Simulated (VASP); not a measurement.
Ca3Mg: single point with PBEsol

Crystal: Ca3Mg.

```
Mg Ca
1.0
     5.23688    0.00000    0.00000
     0.00000    5.23688    0.00000
     0.00000    0.00000    5.23688
Mg Ca
1 3
Cartesian
  0.0000 0.0000 0.0000
  0.0000 2.6184 2.6184
  2.6184 0.0000 2.6184
  2.6184 2.6184 0.0000
```

```yaml
Program: VASP 6.6.1
Task: single point
Functional: PBEsol
Potentials_or_basis: VASP PAW PBE potentials, release 64 (Mg, Ca_sv)
Cutoff: 520 eV
k_mesh: 5 × 5 × 5
Occupations: fermi-dirac, width 0.05 eV
Spin: no spin polarisation
```

The pressure is -0.4 GPa. The band gap on the k mesh is zero (band 16 reaches 2.49 eV, above the bottom of band 17 at 2.01 eV).

Levels at points of the mesh, in eV from the Fermi level:
```tsv
k point	band 14	band 15	band 16	band 17	band 18	band 19
(0.00, 0.00, 0.00)	-1.00	0.10	0.10	0.88	0.88	0.88
```

It took 45 s on 1 thread of Intel(R) Xeon(R) Platinum 8375C CPU @ 2.90GHz (Ice Lake), with other jobs on the host, peak memory 0.24 GiB.

Caveat: the PAW data sets were made with another functional, which shifts forces and pressure a little.
